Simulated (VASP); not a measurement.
# NaTcO3 (Pm-3m) in VASP: single point with LDA

Aim: the single point of NaTcO3 with LDA.

Program: VASP 6.6.1. These are calculated values, not measurements. Logs are shortened: lines on timing, memory, paths and dates and some standing lists are left out, and cuts for length are marked.

## 1. The cell of the first run

It takes space group Pm-3m (No. 221, cubic). Conventional cell: a = 3.786 Å, b = 3.786 Å, c = 3.786 Å, α = 90.00°, β = 90.00°, γ = 90.00°. Na (site symmetry m-3m) has 12 O at 2.68 Å and 8 Tc at 3.28 Å within 3.5 Å. Tc (site symmetry m-3m) has 6 O at 1.89 Å within 2.5 Å. Within 2.5 Å of O (site symmetry 4/mmm) lie 2 Tc at 1.89 Å.

## 2. Single point, LDA

INCAR reads:

```
SYSTEM = NaTcO3
PREC = Accurate ; ENCUT = 520
EDIFF = 1E-6 ; ISMEAR = 0
SIGMA = 0.08 ; LREAL = .False.
LASPH = .True. ; NELM = 60
ALGO = Normal ; ISIF = 2
LWAVE = .False. ; LCHARG = .True.
LELF = .True. ; LVHAR = .True.
NBANDS = 27
```

KPOINTS reads:

```
regular mesh
0
Gamma
  6 6 6
  0 0 0
```

POSCAR reads:

```
NaTcO3
1.0
    0.0000000000     -3.7858944900      0.0000000000
    0.0000000000      0.0000000000      3.7858944900
   -3.7858944900      0.0000000000      0.0000000000
Na Tc O
1 1 3
Direct
    0.0000000000      0.0000000000      0.0000000000
    0.5000000000      0.5000000000      0.5000000000
    0.5000000000      0.5000000000      0.0000000000
    0.5000000000      0.0000000000      0.5000000000
    0.0000000000      0.5000000000      0.5000000000
```

Potentials or basis: VASP PAW LDA potentials, release 64 (Na_pv, Tc_pv, O).

Started as:

```console
> cat potpaw_LDA.64/Na_pv/POTCAR potpaw_LDA.64/Tc_pv/POTCAR potpaw_LDA.64/O/POTCAR > POTCAR
> mpirun -np 1 vasp_std > vasp.out
```

OUTCAR:

```text
SYSTEM = NaTcO3
   PREC = Accurate
   ENCUT = 520
   EDIFF = 1E-6
   ISMEAR = 0
   LREAL = .False.
   LASPH = .True.
   NELM = 60
   ISIF = 2

 ion  position               nearest neighbor table
   1  0.000  0.000  0.000-
   2  0.500  0.500  0.500-   3 1.89   4 1.89   5 1.89   3 1.89   4 1.89   5 1.89
   3  0.500  0.500  0.000-   2 1.89   2 1.89
   4  0.500  0.000  0.500-   2 1.89   2 1.89
   5  0.000  0.500  0.500-   2 1.89   2 1.89

  LATTYP: Found a simple cubic cell.
 ALAT       =     3.7858944900

  Lattice vectors:

 A1 = (   0.0000000000,  -3.7858944900,   0.0000000000)
 A2 = (   0.0000000000,   0.0000000000,   3.7858944900)
 A3 = (  -3.7858944900,   0.0000000000,   0.0000000000)

Analysis of symmetry for initial positions (statically):
=====================================================================
 Subroutine PRICEL returns:
 Original cell was already a primitive cell.

 Routine SETGRP: Setting up the symmetry group for a
 simple cubic supercell.

 Subroutine GETGRP returns: Found 48 space group operations
 (whereof 48 operations were pure point group operations)
 out of a pool of 48 trial point group operations.

The static configuration has the point symmetry O_h .

Analysis of symmetry for dynamics (positions and initial velocities):
=====================================================================
 Subroutine PRICEL returns:
 Original cell was already a primitive cell.

 Routine SETGRP: Setting up the symmetry group for a
 simple cubic supercell.

 Subroutine GETGRP returns: Found 48 space group operations
 (whereof 48 operations were pure point group operations)
 out of a pool of 48 trial point group operations.

The dynamic configuration has the point symmetry O_h .

 Subroutine INISYM returns: Found 48 space group operations
 (whereof 48 operations are pure point group operations),
 and found     1 'primitive' translations

----------------------------------------------------------------------------------------

                                     Primitive cell

  volume of cell :      54.2632

  direct lattice vectors                    reciprocal lattice vectors
     0.000000000 -3.785894490  0.000000000     0.000000000 -0.264138370  0.000000000
[... 83 lines left out ...]
   LSORBIT =      F    spin-orbit coupling
   LASPH  =      T    aspherical Exc in radial PAW
   ENCUT  =  520.0 eV  38.22 Ry    6.18 a.u.   7.04  7.04  7.04*2*pi/ulx,y,z
   NELM   =     60;   NELMIN=  2; NELMDL= -5     # of ELM steps
   EDIFF  = 0.1E-05   stopping-criterion for ELM
   LREAL  =      F    real-space projection
   EDIFFG = 0.1E-04   stopping-criterion for IOM
   NSW    =      0    number of steps for IOM
   IBRION =     -1    ionic relax: 0-MD 1-quasi-New 2-CG
   NFREE  =      0    steps in history (QN), initial steepest desc. (CG)
   ISIF   =      2    stress and relaxation
   ISYM   =      2    0-nonsym 1-usesym 2-fastsym
   POTIM  = 0.5000    time-step for ionic-motion
   TEBEG  =    0.0;   TEEND  =   0.0 temperature during run
   PSTRESS=    0.0 pullay stress
   NELECT =      38.0000    total number of electrons
   NUPDOWN=      -1.0000    fix difference up-down
   EMIN   =  10.00;   EMAX   =-10.00  energy-range for DOS
   EFERMI =   0.00;   METHOD = LEGACY
   ISMEAR =     0;   SIGMA  =   0.08  broadening in eV -4-tet -1-fermi 0-gaus
   EFERMI_NEDOS =   21; number of points for ismear=-14 and -15
   IALGO  =     38    algorithm
   IMIX   =      4    mixing-type and parameters
     AMIX     =   0.40;   BMIX     =  1.00
     AMIX_MAG =   1.60;   BMIX_MAG =  1.00
  volume/ion in A,a.u.               =      10.85        73.24
  Fermi-wavevector in a.u.,A,eV,Ry     =   1.453787  2.747260 28.755878  2.113497
  Thomas-Fermi vector in A             =   2.571013
   LORBIT       =      0    0 simple, 1 ext, 2 COOP (PROOUT), +10 PAW based schemes
   GGA     = CA    functional components
   LHFCALC =     F    Hartree Fock is set to
   AEXX    =    0.0000 exact exchange contribution
   IVDW    =     0    specifies the selected vdW correction
   LEPSILON=     F    determine dielectric tensor
   LRPA    =     F    only Hartree local field effects (RPA)
 non-spin polarized calculation
 Gauss-broadening in eV      SIGMA  =   0.08
  energy-cutoff  :      520.00
  volume of cell :       54.26
 maximum number of plane-waves:      1492
   NGX = 15   NGY = 15   NGZ = 15

 number of electron      37.9999966 magnetization

 Free energy of the ion-electron system (eV)
  ---------------------------------------------------
  ext. energy  EPLUGINS =         0.00000000
  ---------------------------------------------------
  free energy    TOTEN  =       -38.92578448 eV

  energy without entropy =      -38.90419181  energy(sigma->0) =      -38.91498814

 E-fermi :   5.9945     XC(G=0): -11.6367

 val. band max:        5.9850146563   @ k =   0.5000   0.3333   0.0000
 cond. band min:       6.0208711400   @ k =   0.3333   0.3333   0.1667
 fundamental gap:      0.0358564838
 Fermi energy:         5.9944915417

 k-point     1 :       0.0000    0.0000    0.0000
  band No.  band energies     occupation
      1     -35.2928      2.00000
      2     -35.2928      2.00000
      3     -35.2928      2.00000
      4     -17.7815      2.00000
      5     -17.7815      2.00000
      6     -17.7815      2.00000
[... 589 lines left out ...]
     26      16.0988      0.00000
     27      16.0988      0.00000

------------------------ aborting loop because EDIFF is reached ----------------------------------------

  FORCE on cell =-STRESS in cart. coord.  units (eV):
  Direction    XX          YY          ZZ          XY          YZ          ZX
  --------------------------------------------------------------------------------------
  -------------------------------------------------------------------------------------
  Total       -0.2315397     -0.2315397     -0.2315397      0.0000000     -0.0000000      0.0000000
  in kB       -6.8364472     -6.8364472     -6.8364472      0.0000000     -0.0000000      0.0000000
  external PRESSURE =      -6.8364472 kB  Pullay stress =       0.0000000 kB

 VOLUME and BASIS-vectors are now :
 -----------------------------------------------------------------------------
  energy-cutoff  :      520.00
  volume of cell :       54.26
      direct lattice vectors                 reciprocal lattice vectors
     0.000000000 -3.785894490  0.000000000     0.000000000 -0.264138370  0.000000000
     0.000000000  0.000000000  3.785894490     0.000000000  0.000000000  0.264138370
    -3.785894490  0.000000000  0.000000000    -0.264138370  0.000000000  0.000000000

 POSITION                                       TOTAL-FORCE (eV/Angst)
 -----------------------------------------------------------------------------------
      0.00000      0.00000      0.00000         0.000000      0.000000      0.000000
     -1.89295     -1.89295      1.89295         0.000000      0.000000      0.000000
      0.00000     -1.89295      1.89295         0.000000      0.000000      0.000000
     -1.89295     -1.89295      0.00000         0.000000      0.000000      0.000000
     -1.89295      0.00000      1.89295         0.000000      0.000000      0.000000
 -----------------------------------------------------------------------------------
    total drift:                               -0.000000     -0.000000      0.000000

  FREE ENERGIE OF THE ION-ELECTRON SYSTEM (eV)
  ---------------------------------------------------
  free  energy   TOTEN  =       -38.9257844762 eV

  energy  without entropy=      -38.9041918094  energy(sigma->0) =      -38.91498814
```

stdout:

```text
POSCAR found type information on POSCAR NaTcO
 POSCAR found :  3 types and       5 ions
 scaLAPACK will be used
 LDA part: xc-table for (Slater(with rela. corr.)+CA(PZ))
 , standard interpolation
 POSCAR, INCAR and KPOINTS ok, starting setup
 FFT: planning ... GRIDC
 FFT: planning ... GRID_SOFT
 FFT: planning ... GRID
 WAVECAR not read
 entering main loop
```

Run time: 11 s. Hardware: 1 thread of Intel Xeon 6975P-C (Granite Rapids), shared host; peak memory 0.15 GiB.

What came out:

- Free energy: -38.9258 eV
- Pressure: -0.7 GPa
- Band gap on the k mesh: zero (band 19 reaches 7.43 eV, above the bottom of band 20 at 3.25 eV)

Levels at points of the mesh, in eV from the Fermi level:
```
           k point  band 17  band 18  band 19  band 20  band 21  band 22
(0.00, 0.00, 0.00)    -3.25    -3.25    -2.74    -2.74    -2.74     1.17
(0.50, 0.00, 0.00)    -3.33    -3.33    -2.69     0.61     0.61     1.18
(0.50, 0.50, 0.00)    -4.45    -2.28     0.62     0.62     1.37     2.94
(0.50, 0.50, 0.50)    -2.25    -2.25     1.43     1.43     1.43     5.54
```
